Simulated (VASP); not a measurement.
Write the native input for VASP 6.6.1 that does the following.

```yaml
Task: single point
Functional: PBE
Potentials_or_basis: VASP PAW PBE potentials, release 64 (Mo_sv, Se, Ga_d, Hf_pv)
Cutoff: 520 eV
k_mesh: 3 × 3 × 3
Occupations: methfessel-paxton, width 0.15 eV
Spin: no spin polarisation
Dipole_correction: no
Further_INCAR_settings: ALGO = Fast; EDIFF = 1e-06; NBANDS = 76
```

The structure of HfGaMo4Se8 (a cell with a defect) lies in POSCAR:

```
HfGaMo4Se8
1.0
    0.0022190000      5.2797500000      5.2848230000
    5.2975620000     -0.0025860000      5.2896280000
    5.2898960000      5.2768890000      0.0050790000
Mo Se Ga Hf
4 8 1 1
Direct
    0.3908426073      0.4168125672      0.4062951905
    0.7999007722      0.3850808954      0.4154981690
    0.4054127499      0.4021345436      0.7986283118
    0.3934446414      0.8487550565      0.3550301200
    0.6242367776      0.6339560698      0.6287345221
    0.0915877242      0.6465661551      0.6287952491
    0.6440033909      0.6231962228      0.0919232302
    0.6224701188      0.0841682559      0.6624998270
    0.1541228967      0.1317355954      0.1664651851
    0.5672255599      0.1312380261      0.1876308620
    0.1405829687      0.1175627846      0.5769829702
    0.1851133722      0.5585063006      0.1258174978
    1.0054839449      1.0157816392      0.9333178987
    0.8664205211      0.8870685669      0.3668385317
```

The cell was built by a generator and needn't be a form met in nature.

One way to write it, as run:

INCAR

```
  ALGO = Fast
  EDIFF = 1E-6
  ENCUT = 520
  GGA = PE
  ISIF = 2
  ISMEAR = 1
  LASPH = True
  LCHARG = False
  LREAL = False
  LWAVE = False
  NBANDS = 76
  NELM = 100
  PREC = Accurate
  SIGMA = 0.15
```

KPOINTS

```
k-points
0
Gamma
  3 3 3
```

Potentials or basis: VASP PAW PBE potentials, release 64 (Mo_sv, Se, Ga_d, Hf_pv).

Run with:

```sh
$ cat potpaw_PBE.64/Mo_sv/POTCAR potpaw_PBE.64/Se/POTCAR potpaw_PBE.64/Ga_d/POTCAR potpaw_PBE.64/Hf_pv/POTCAR > POTCAR
$ mpirun -np 1 vasp_std > vasp.out
```

Results of the run:

```yaml
Pressure: 1.9 GPa
Largest_force: 5.689 eV/Å
Band_gap_on_the_k_mesh: none (metal or under the smearing width)
```

Run time: 11 min on 1 thread of Intel(R) Xeon(R) 6975P-C (Granite Rapids), with other jobs on the host, peak memory 0.62 GiB.
